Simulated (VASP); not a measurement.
VASP runs on HfO₂ (space group P2_1/c) share one base input (LDA (Ceperley-Alder, Perdew-Zunger), plane waves, VASP's LDA PAW potentials (set 64)) and change the settings named in each case.

File POSCAR:
```
HfO2
1
    5.0493510000     0.0000000000     0.0000000000
    0.0000000000     5.1053140000     0.0000000000
   -0.8684560000     0.0000000000     5.1571680000
Hf O
4 8
Direct
  0.2761400000   0.4580600000   0.7079100000
  0.7238600000   0.5419400000   0.2920900000
  0.7238600000   0.9580600000   0.7920900000
  0.2761400000   0.0419400000   0.2079100000
  0.4480000000   0.7425300000   0.9785800000
  0.5520000000   0.2574700000   0.0214200000
  0.5520000000   0.2425300000   0.5214200000
  0.4480000000   0.7574700000   0.4785800000
  0.0683600000   0.3307600000   0.3462500000
  0.9316400000   0.6692400000   0.6537500000
  0.9316400000   0.8307600000   0.1537500000
  0.0683600000   0.1692400000   0.8462500000
```

**KPOINTS**
```
Regular mesh
0
gamma
  3 3 3
```

INCAR:
```
! general
SYSTEM   =  HfO2
PREC     =  Accurate
ENCUT    =  400
LREAL    =  F   ! projection in real space or not
LASPH    =  T   ! aspherical one-centre terms

! electronic loop
EDIFF    =  1E-6
NELM     =  100   ! most electronic steps
ALGO     =  Normal
LMAXMIX  =  6   ! l cut-off of mixed one-centre charges

! smearing
ISMEAR   =  -1   ! Fermi-Dirac
SIGMA    =  0.02   ! width (eV)

! ions
ISIF     =  2

! output
LWAVE    =  F
LCHARG   =  F
```

POTCAR, in this order: Hf_pv O (LDA.64 set). Program: vasp_std.

```json
[
 {"change": "base run", "E(σ→0) (eV/atom)": "-11.0941", "pressure (GPa)": "-6.00", "largest force (eV/Å)": "0.241", "−TS (eV)": "0.0000"},
 {"change": "EDIFF = 1E-09, ENCUT = 560, KPOINTS 5×5×5 Γ-centred mesh", "E(σ→0) (eV/atom)": "-11.0809", "pressure (GPa)": "(withheld)", "largest force (eV/Å)": "(withheld)", "−TS (eV)": "0.0000"},
 {"change": "ENCUT = 200, SIGMA = 0.5, KPOINTS 4×4×4 Γ-centred mesh", "E(σ→0) (eV/atom)": "-11.3498", "pressure (GPa)": "-184.12", "largest force (eV/Å)": "0.855", "−TS (eV)": "-0.2256"},
 {"change": "EDIFF = 1E-03, ENCUT = 240, ISMEAR = 1, SIGMA = 0.272, KPOINTS 3×3×3 Γ-centred mesh shifted by (0.5, 0.5, 0.5)", "E(σ→0) (eV/atom)": "-11.3637", "pressure (GPa)": "-110.27", "largest force (eV/Å)": "0.429", "−TS (eV)": "0.0161"},
 {"change": "EDIFF = 1E-04, ENCUT = 200, ISMEAR = 1, SIGMA = 0.2, KPOINTS 8×8×8 Γ-centred mesh", "E(σ→0) (eV/atom)": "-11.3551", "pressure (GPa)": "-184.27", "largest force (eV/Å)": "0.830", "−TS (eV)": "0.0039"},
 {"change": "ENCUT = 280, KPOINTS 4×4×4 Γ-centred mesh", "E(σ→0) (eV/atom)": "-11.2037", "pressure (GPa)": "-61.44", "largest force (eV/Å)": "0.277", "−TS (eV)": "0.0000"},
 {"change": "EDIFF = 1E-04, ENCUT = 320, KPOINTS 2×2×2 Γ-centred mesh", "E(σ→0) (eV/atom)": "-11.1535", "pressure (GPa)": "(withheld)", "largest force (eV/Å)": "(withheld)", "−TS (eV)": "0.0000"}
]
```

### Question
Fill in the missing entries.

### Answer

- EDIFF = 1E-09, ENCUT = 560, KPOINTS 5×5×5 Γ-centred mesh, pressure (GPa): -0.39
- EDIFF = 1E-09, ENCUT = 560, KPOINTS 5×5×5 Γ-centred mesh, largest force (eV/Å): 0.247
- EDIFF = 1E-04, ENCUT = 320, KPOINTS 2×2×2 Γ-centred mesh, pressure (GPa): -31.48
- EDIFF = 1E-04, ENCUT = 320, KPOINTS 2×2×2 Γ-centred mesh, largest force (eV/Å): 0.229

Energies of different potentials or functionals have different zeros.  Unless said otherwise, spin-orbit coupling is left out, though it shifts the bands of the heavy elements here. At 400 eV and below the pressure carries a Pulay error, which grows as the cutoff falls: the large negative pressures at 200 to 320 eV come mostly from the small basis, not from the crystal.

Left out are runs that ran out of time, are held back, or changed the cell or the kind of run, fixed moments of cells without a moment, rows past the twelfth, gaps on odd meshes, pressures of charged cells and columns that move by less than the noise.

The structure comes from a computed database's HfO2 entry, the monoclinic phase. The cell was not relaxed at this level, forces remain on its atoms, its lattice was scaled by up to 2.5 %.
